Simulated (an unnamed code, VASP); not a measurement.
**VSe2 (CdI2 prototype): VASP beside the unnamed code**

Wanted: the spread between two codes on one cell, functional and k mesh. The start cell is built, not measured: As first built, before any earlier steps moved the atoms or strained the cell (in the runner's words): CdI2 prototype, lattice guessed from radii. The cell is taken from a series of runs on this material, whose earlier steps may have relaxed, scaled, displaced or heated it; both programs get it as it stands.

Method: plane waves, with VASP 6.6.1 beside it; PBE with D3(BJ), DFT+U, in the unnamed code.

## Step 1: Set-up

Symmetry: P-3m1, No. 164, trigonal system. The conventional cell has a = 3.592 Å, b = 3.592 Å, c = 5.927 Å, α = 90.00°, β = 90.00°, γ = 120.00°. Nearest to V lie 6 Se at 2.55 Å. Nearest to Se lie 3 V at 2.55 Å. As first built, before any earlier steps moved the atoms or strained the cell (in the runner's words): CdI2 prototype, lattice guessed from radii. Farther neighbours and most contacts between anions are not listed.

## Step 2: unnamed code: relaxation of cell and atoms, PBE with D3(BJ), DFT+U

The unnamed code runs on its default PAW (the set named soft_2) files.

The relaxed volume is the usual yardstick between codes: in a stiff, nearly cubic crystal its relative difference is about their pressure difference at one cell divided by the bulk modulus.

Input file input.yaml:

```yaml
crystal:
  lattice:
    - [3.592128953, 2.8868e-05, 0.0]
    - [-1.796089476, 3.110860493, 0.0]
    - [0.0, 0.0, 5.927]
  atoms:
    - { symbol: V, position: [0.0, 0.0, 0.0], spin: 2.0 }
    - { symbol: Se, position: [0.333333333, 0.666666667, 0.25] }
    - { symbol: Se, position: [0.666666667, 0.333333333, 0.75] }
magnetization:
  spin_polarized: true
kpoints:
  mp_grid: { grid: [7, 7, 4] }
hamiltonian:
  xc: pbe
  hubbard:
    sites: [{ species: V, l: d, u_eff: 2.56 }]
    projectors: ortho-atomic
  dispersion: d3bj
scf:
  occupations: { method: fermi_dirac, width: 0.05 }
output: {}
relax:
  cell: {}
  max_steps: 40
```

Launch:

```console
dft run input.yaml --threads 4 --pin off --max-ram 8192MiB --backend cpu --events-out ev --progress --plain --runs-dir out
```

Numbers of over 12 decimals in the logs are rounded to 6 here.

Output:

```text
Engine: dft, aarch64-unknown-linux-gnu
Pseudopotentials: kind: paw
Pseudopotential: V, paw, valence charge 13, recommended cutoff 420 eV (normal), V.paw
Pseudopotential: Se, paw, valence charge 16, recommended cutoff 420 eV (normal), Se.paw
Functional definition: PBE
  parameter kappa = 0.804
  parameter beta = 0.066725
  exchange = pbe_x(kappa = kappa, mu = beta*pi^2/3)
  correlation = pbe_c(beta = beta)
Crystal: 3 atoms, lattice volume = 66.232 Å³
Basis set: ecut = 420 eV, 1291 PW (Γ), exchange–correlation on 50×50×80 points (8 copies of the dense FFT grid, shifted against one another)
Bands: 29, of which v1, the nominal top of the filled ones, is band 23 counted from 1 (22 counted from 0)
Symmetry: 12 space group operations
Space group: P-3m1 (ITA 164), of the structure as read, at distance tolerance 4.0e-5 Å
Magnetic group: BNS 164.85 (UNI 1315), of the structure as read, at distance tolerance 4.0e-5 Å
k-points: 28 of 196
Non-local potential: V, projectors of the file, l = 0: 3, l = 1: 2, l = 2: 3, l = 3: 1
Non-local potential: Se, projectors of the file, l = 0: 2, l = 1: 2, l = 2: 3, l = 3: 1
PAW form: soft (Blöchl's): semilocal exchange-correlation on the pseudo side does not see the compensation charge
PAW one-centre angular grid: V, 590 points (default); XC on 64 Gauss nodes
PAW one-centre angular grid: Se, 590 points (default); XC on 64 Gauss nodes
Initial density: superposition of atomic densities (chi_scale 0.1, normalization cell, long waves kept (reshape's long-wave potential 0.05 eV rms))
Starting moments: Σ|m| = 2 μB on 1 of 3 sites
Initial wavefunctions: pseudopotential atomic-orbital guess
Functional: x = pbe(κ = 0.804, μ = 0.219515), c = pbe(β = 0.066725)
SCF iter   1: F=—  HF=-13853.092649 eV  |F-HF|=—  |Δ(HF+E_count)|=         —  Δρ=9.74e-2 (↑9.74e-2 ↓3.72e-2)  dr2=2.58e1  dr2_m=7.05e-1  M=2.130 μB ∫|m|=3.203 μB  β_m=1.00  ethr=3.10e-3  ⟨swp⟩=5.4  Hψ=5929  notcnv=0
preconditioner: auto → Kerker (q_TF=auto, 2.558 Å⁻¹)  [metal: Δε(μ)=0.026 eV  Ē_g=8.072 eV  σ=0.050 eV  W_gap=0.13  n_scr=22 (ndim 8)  ℏωp=18.8 eV  f_vac=0.021  D(μ)=2.63/eV (n_scr^D=22)]
spin=Collinear: Kerker preconditioning applied to the charge; magnetization (m = ρ↑ − ρ↓) channel mixes plain (no charge-response kernel on spin).
SCF iter   2: F=—  HF=-13851.678939 eV  |F-HF|=—  |Δ(HF+E_count)|=    1.41e0  Δρ=5.16e-2 (↑5.16e-2 ↓1.87e-2)  dr2=1.86e0  dr2_m=4.75e-1  M=1.160 μB ∫|m|=2.570 μB  β_m=0.30  ethr=3.10e-3  ⟨swp⟩=3.0  Hψ=3538  notcnv=0  defer=58
SCF iter   3: F=—  HF=-13851.467234 eV  |F-HF|=—  |Δ(HF+E_count)|=   2.12e-1  Δρ=1.84e-2 (↑1.84e-2 ↓1.51e-2)  dr2=1.40e0  dr2_m=7.01e-2  M=1.376 μB ∫|m|=2.778 μB  β_m=1.00  ethr=3.10e-3  ⟨swp⟩=2.0  Hψ=2109  notcnv=0  defer=55
SCF iter   4: F=—  HF=-13851.195397 eV  |F-HF|=—  |Δ(HF+E_count)|=   2.72e-1  Δρ=5.93e-3 (↑4.73e-3 ↓5.93e-3)  dr2=9.64e-2  dr2_m=1.52e-3  M=1.263 μB ∫|m|=2.780 μB  β_m=0.30  ethr=3.10e-3  ⟨swp⟩=2.3  Hψ=2578  notcnv=0  defer=55
SCF iter   5: F=—  HF=-13851.185294 eV  |F-HF|=—  |Δ(HF+E_count)|=   1.01e-2  Δρ=7.12e-3 (↑7.12e-3 ↓4.10e-3)  dr2=7.67e-2  dr2_m=1.01e-2  M=1.199 μB ∫|m|=2.698 μB  β_m=0.30  ethr=2.14e-4  ⟨swp⟩=2.1  Hψ=2478  notcnv=0  defer=54
Mixer restart at iter 5: flushing history
spin-set hold released at iteration 5 (site moments contracting): the magnetisation degrees of freedom join the quasi-Newton model from the next iteration; the mixer history was flushed
SCF iter   6: F=—  HF=-13851.819939 eV  |F-HF|=—  |Δ(HF+E_count)|=         —  Δρ=2.60e-2 (↑2.60e-2 ↓3.89e-3)  dr2=1.99e-1  dr2_m=1.07e-1  M=1.392 μB ∫|m|=2.618 μB  β_m=1.00  ethr=1.71e-4  ⟨swp⟩=1.5  Hψ=1792  notcnv=0  defer=54
Mixer restart at iter 6: flushing history
SCF iter   7: F=—  HF=-13851.359557 eV  |F-HF|=—  |Δ(HF+E_count)|=   4.60e-1  Δρ=1.61e-2 (↑1.61e-2 ↓4.03e-3)  dr2=3.12e-1  dr2_m=2.69e-2  M=1.262 μB ∫|m|=2.434 μB  β_m=0.30  ethr=1.11e-4  ⟨swp⟩=3.0  Hψ=3442  notcnv=0  defer=54
SCF iter   8: F=—  HF=-13851.327913 eV  |F-HF|=—  |Δ(HF+E_count)|=   3.16e-2  Δρ=2.53e-3 (↑2.53e-3 ↓1.94e-3)  dr2=2.18e-2  dr2_m=9.19e-4  M=1.372 μB ∫|m|=2.504 μB  β_m=0.30  ethr=1.11e-4  ⟨swp⟩=2.4  Hψ=3075  notcnv=0  defer=62
[...]
k-point 59 ↓: bands = [... 19 lower, 7.7890, 8.5902, 9.2577, 12.4400, 13.1554, 13.3221, 13.8261, 14.7774, ... 2 higher]
Occupation matrices written to <dir>
--- The result so far, ahead of a search for a lower minimum behind the relaxation; the run's own can be another ---
--- Relaxed structure (13 steps of the walk, 11 accepted, 2 SCFs on fresh bases) ---
  F+E_penalty+E_count = -13851.44385734 eV   max|allowed force component| = 1.689e-3 eV/Å   (the final SCF, on the basis selected at the relaxed cell)
  cell:  # Å, volume = 60.1797 Å³
    - [3.394714, -0.096971, -0.014241]
    - [-1.781384, 3.085390, -1.3877787807814457e-17]
    - [-0.023498, -0.013567, 5.842105]
  atoms:
    - { symbol: V, position: [-2.1822563720582897e-19, 0, 0] }
    - { symbol: Se, position: [0.335651, 0.667826, 0.262684] }
    - { symbol: Se, position: [0.664349, 0.332174, 0.737316] }
--- Search for a lower minimum behind the relaxation: the rows below count on from the relaxation's ---
[...]
preconditioner: auto → Kerker (q_TF=auto, 2.599 Å⁻¹)  [metal: Δε(μ)=0.053 eV  Ē_g=8.826 eV  σ=0.050 eV  W_gap=0.26  n_scr=22 (ndim 8)  ℏωp=19.7 eV  f_vac=0.020  D(μ)=0.89/eV (n_scr^D=2)]
spin=Collinear: Kerker preconditioning applied to the charge; magnetization (m = ρ↑ − ρ↓) channel mixes plain (no charge-response kernel on spin).
SCF iter   2: F=-13851.443857 eV  HF=-13851.443857 eV  |F-HF|=5.46e-12  |Δ(HF+E_count)|=   3.00e-8  Δρ=6.49e-8 (↑6.49e-8 ↓4.58e-8)  dr2=1.12e-11  dr2_m=2.76e-13  M=1.226 μB ∫|m|=2.252 μB  ethr=1.00e-12  ⟨swp⟩=4.0  Hψ=11712  notcnv=0
SCF 1 converged in 2 iterations: F = -13851.443857 eV  dr2 = 1.12e-11
SCF iter   1: F=—  HF=-13851.288234 eV  |F-HF|=—  |Δ(HF+E_count)|=         —  Δρ=2.50e-2 (↑2.50e-2 ↓1.90e-3)  dr2=2.09e-1  dr2_m=8.81e-2  M=1.374 μB ∫|m|=2.339 μB  ethr=2.22e-6  ⟨swp⟩=1.3  Hψ=22621  notcnv=0
preconditioner: auto → Kerker (q_TF=auto, 2.599 Å⁻¹)  [metal: Δε(μ)=0.024 eV  Ē_g=8.873 eV  σ=0.050 eV  W_gap=0.12  n_scr=22 (ndim 8)  ℏωp=19.7 eV  f_vac=0.020  D(μ)=1.71/eV (n_scr^D=10)]
spin=Collinear: Kerker preconditioning applied to the charge; magnetization (m = ρ↑ − ρ↓) channel mixes plain (no charge-response kernel on spin).
SCF iter   2: F=—  HF=-13851.434037 eV  |F-HF|=—  |Δ(HF+E_count)|=         —  Δρ=4.15e-3 (↑4.15e-3 ↓1.36e-3)  dr2=2.44e-2  dr2_m=1.32e-3  M=1.250 μB ∫|m|=2.242 μB  ethr=2.22e-6  ⟨swp⟩=1.1  Hψ=15530  notcnv=0
SCF iter   3: F=—  HF=-13851.443674 eV  |F-HF|=—  |Δ(HF+E_count)|=   9.64e-3  Δρ=1.35e-3 (↑1.35e-3 ↓6.69e-4)  dr2=4.24e-3  dr2_m=8.22e-5  M=1.221 μB ∫|m|=2.242 μB  ethr=2.22e-6  ⟨swp⟩=1.0  Hψ=9337  notcnv=0
SCF iter   4: F=—  HF=-13851.443824 eV  |F-HF|=—  |Δ(HF+E_count)|=   1.50e-4  Δρ=1.48e-4 (↑1.48e-4 ↓5.97e-5)  dr2=3.79e-5  dr2_m=3.25e-6  M=1.226 μB ∫|m|=2.253 μB  ethr=2.22e-6  ⟨swp⟩=1.0  Hψ=7567  notcnv=0
SCF iter   5: F=—  HF=-13851.443857 eV  |F-HF|=—  |Δ(HF+E_count)|=   3.28e-5  Δρ=1.17e-5 (↑1.17e-5 ↓7.12e-6)  dr2=6.48e-8  dr2_m=3.04e-8  M=1.226 μB ∫|m|=2.252 μB  ethr=2.22e-10  ⟨swp⟩=2.9  Hψ=11359  notcnv=0
SCF iter   6: F=-13851.443857 eV  HF=-13851.443857 eV  |F-HF|=5.09e-11  |Δ(HF+E_count)|=   2.91e-7  Δρ=7.77e-7 (↑7.77e-7 ↓4.71e-7)  dr2=3.05e-10  dr2_m=1.19e-10  M=1.226 μB ∫|m|=2.252 μB  ethr=1.44e-10  ⟨swp⟩=1.0  Hψ=8927  notcnv=0
SCF iter   7: F=-13851.443857 eV  HF=-13851.443857 eV  |F-HF|=5.09e-11  |Δ(HF+E_count)|=  3.64e-12  Δρ=7.76e-7 (↑7.76e-7 ↓4.74e-7)  dr2=3.05e-10  dr2_m=1.20e-10  M=1.226 μB ∫|m|=2.252 μB  ethr=1.00e-12  ⟨swp⟩=1.6  Hψ=11508  notcnv=0
SCF 2 converged in 7 iterations: F = -13851.443857 eV  dr2 = 3.05e-10
a single-point calculation of the run's input, under the relaxation's own `scf.mixing.negative_modes` where the relaxation goes by `scf.lower_state_search: light` itself or types `scf.max_iter`, was made at the relaxed geometry, from the density of the relaxation's final state, in 9 SCF iterations in all. It converged -0.0 meV from the relaxation's final energy, with moments (1.48, -0.18, -0.18 Bohr magnetons, atom by atom), which does not count as lower, and the relaxation's result stands. No further magnetic order was relaxed to its end, and one can end lower (see `relax.adjacent_minimum`).
SCF converged after 9 iterations
Magnetization: 1.2263 μB (23.1132 up, 21.8868 down)
Absolute magnetization: 2.2281 μB (∫|ρ↑−ρ↓|, with the PAW one-centre terms)
Spin contamination: 0.2380 ħ² per cell (⟨S²⟩ above its minimum at these occupations)
Per-site moments (μB) at R_I (Å): [(1.480283, 1.018926), (-0.177517, 1.018926), (-0.177517, 1.018926)]
Free energy (F): -13851.443857 eV
Harris-Foulkes:  -13851.443857 eV  (|F-HF|=1.09e-11)
Internal energy: -13851.436582 eV  (E = F + TS)
E sigma→0 (E₀):  -13851.440220 eV
Entropy (-TS):   -0.007275 eV (-2.425 meV/atom)
Fermi energy:    10.616696 eV
--- Per-component energies (eV) ---
  E_band       = -915.959801
  E_kinetic    = 572.473476
  E_local      = -5810.859515  (includes V_loc(G=0)·N_el)
  E_nonlocal   = -1235.905288
  E_hartree    = 2840.330035
  E_xc         = -339.024680
  E_vxc        = -361.898370  (∫ρ·V_xc dr)
  E_hubbard    = 2.198559  (on-site DFT+U / exact-exchange correction)
  E_vhub       = -0.395073  (the Hubbard potential's part of the band-sum identity)
  E_paw        = -4935.683091  (= ΣΔE_a)
  E_vpaw       = 239.965906  (= ΣTr[D̂ρ^β])
  E_aug_tail   = -0.000920  (compensation charges beyond the density's cutoff)
  E_ewald      = -4943.648125
  E_disp       = -1.317034  (pairwise vdW)
  E_smearing   = -0.007275  (= −TS)
  E_closure    = 0.000000  (closes the sum)
  Σ components = -13851.443857   (vs F -13851.443857, Δ=0.00e0)
--- Forces (eV/Å), atoms counted from 1 ---
  atom   1  V      0.00000000     0.00000000    -0.00000000
  atom   2  Se    -0.00010421    -0.00006016    -0.00168915
  atom   3  Se     0.00010421     0.00006016     0.00168915
  max |Σ_I F_I| component: 2.17e-19 eV/Å
--- Stress (GPa, compression-positive) ---
        0.009641      -0.000304      -0.012000
       -0.000304       0.009991      -0.006928
       -0.012000      -0.006929      -0.017516
  P = ⅓ Tr σ = 0.0007 GPa (0.007 kbar)
--- Band table (eV; the first three rows and the last of 120) ---
  k-point 0 ↑: bands = [... 19 lower, 8.9889, 9.5586, 10.4549, 11.1335, 11.2946, 11.6679, 13.5226, 13.6089, ... 2 higher]
  k-point 1 ↑: bands = [... 19 lower, 8.9697, 9.3989, 9.5526, 11.1239, 11.1311, 11.5160, 13.7279, 13.8345, ... 2 higher]
  k-point 2 ↑: bands = [... 19 lower, 8.3341, 8.9914, 9.5469, 10.9696, 11.1317, 11.3851, 13.9177, 14.0491, ... 2 higher]
  k-point 59 ↓: bands = [... 19 lower, 7.7890, 8.5902, 9.2577, 12.4400, 13.1554, 13.3221, 13.8261, 14.7774, ... 2 higher]
--- Relaxed structure (13 steps of the walk, 11 accepted, 2 SCFs on fresh bases) ---
  F+E_penalty+E_count = -13851.44385734 eV   max|allowed force component| = 1.689e-3 eV/Å   (the final SCF, on the basis selected at the relaxed cell)
  cell:  # Å, volume = 60.1797 Å³
    - [3.394714, -0.096971, -0.014241]
    - [-1.781384, 3.085390, -1.3877787807814457e-17]
    - [-0.023498, -0.013567, 5.842105]
  atoms:
    - { symbol: V, position: [-2.1822563720582897e-19, 0, 0] }
    - { symbol: Se, position: [0.335651, 0.667826, 0.262684] }
    - { symbol: Se, position: [0.664349, 0.332174, 0.737316] }
```

The job ended after 1.8 min (4 threads of Arm Neoverse V1, shared host; peak memory 0.86 GiB).

Reading the cycles: dr2 is the Hartree energy of the density residual (eV), the measure of convergence; HF is the Harris–Foulkes estimate of the energy, which meets the free energy F at convergence.

(Continued in part 2 of 2.)

[Lines on the potential files, build, host, timing and source positions are cut from VASP's logs without a mark.]

[Logs are printed without paths, hosts, clocks, repeated set-up lines and the standing remarks that a program may print on its own settings, such as how far it seeks lower states.]

[Hosts, paths, dates, database ids (printed as entryN), source tags and the programs' standing remarks are cut or masked in the printed files.]

[VASP runs that did not converge can be left out without a line of their own.]
